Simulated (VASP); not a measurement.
The input files of a VASP run:

**POSCAR**
```
MnAs
1
    1.7938825771    -3.1070953080     0.0000000000
    1.7938825771     3.1070953080     0.0000000000
    0.0000000000     0.0000000000     5.3549006724
Mn As
2 2
Direct
  0.0000000000   0.0000000000   0.5000000000
  0.0000000000   0.0000000000   0.0000000000
  0.3333330000   0.6666670000   0.2500000000
  0.6666670000   0.3333330000   0.7500000000
```

### KPOINTS
```
Regular mesh
0
Gamma
 10 10 6
0 0 0
```

INCAR:
```
# general
SYSTEM   =  MnAs
PREC     =  Accurate
ENCUT    =  520
LREAL    =  .FALSE.
LASPH    =  .TRUE.

# electronic loop
EDIFF    =  1E-7
NELM     =  100
ALGO     =  Normal
LMAXMIX  =  4

# smearing
ISMEAR   =  1
SIGMA    =  0.1

# functional
GGA      =  PE
IVDW     =  11

# spin
ISPIN    =  2
MAGMOM   =  2*2.8 2*-0.1

# ions
IBRION   =  2
NSW      =  30
ISIF     =  4
EDIFFG   =  -0.01

# output
LWAVE    =  .FALSE.
LCHARG   =  .FALSE.
LORBIT   =  10
```

POTCAR, in this order: Mn_pv As (PBE.64 set). Program: vasp_std.

### Question
Write an equivalent input for Quantum ESPRESSO's pw.x.

### Answer
One equivalent input (not run):
```
&CONTROL
  calculation = 'vc-relax'
  pseudo_dir = './pseudo'
  outdir = './out'
  tprnfor = .true.
  tstress = .true.
  nstep = 30
  forc_conv_thr = 0.00039
/
&SYSTEM
  ibrav = 0
  nat = 4
  ntyp = 2
  ecutwfc = 96
  occupations = 'smearing'
  smearing = 'methfessel-paxton'
  degauss = 0.00735
  input_dft = 'pbe'
  vdw_corr = 'grimme-d3'
  dftd3_version = 3
  dftd3_threebody = .false.
  nspin = 2
  starting_magnetization(1) = 0.28
  starting_magnetization(2) = -0.01
/
&ELECTRONS
  conv_thr = 7.3e-09
  electron_maxstep = 100
/
&IONS
/
&CELL
  cell_dofree = 'shape'
/
ATOMIC_SPECIES
  Mn 54.938 Mn.upf
  As 74.922 As.upf
CELL_PARAMETERS angstrom
     1.7938826   -3.1070953    0.0000000
     1.7938826    3.1070953    0.0000000
     0.0000000    0.0000000    5.3549007
ATOMIC_POSITIONS crystal
  Mn   0.0000000  0.0000000  0.5000000
  Mn   0.0000000  0.0000000  0.0000000
  As   0.3333330  0.6666670  0.2500000
  As   0.6666670  0.3333330  0.7500000
K_POINTS automatic
  10 10 6 0 0 0
```
What does not carry over: the potentials are each code's own (VASP's PAW set, PseudoDojo norm-conserving files in pw.x), so ENCUT and ecutwfc are chosen apart and not converted; conv_thr bounds pw.x's estimated SCF error, while EDIFF bounds the energy change between steps; starting_magnetization is a fraction of the valence charge and MAGMOM a moment in μB, so they match only roughly; forc_conv_thr acts on force components and is met together with etot_conv_thr.

The compound is MnAs in the NiAs type structure. This cell is one point of a volume scan, at 0.97 of the reference volume. Symmetry was kept, so distortions that lower it aren't found.
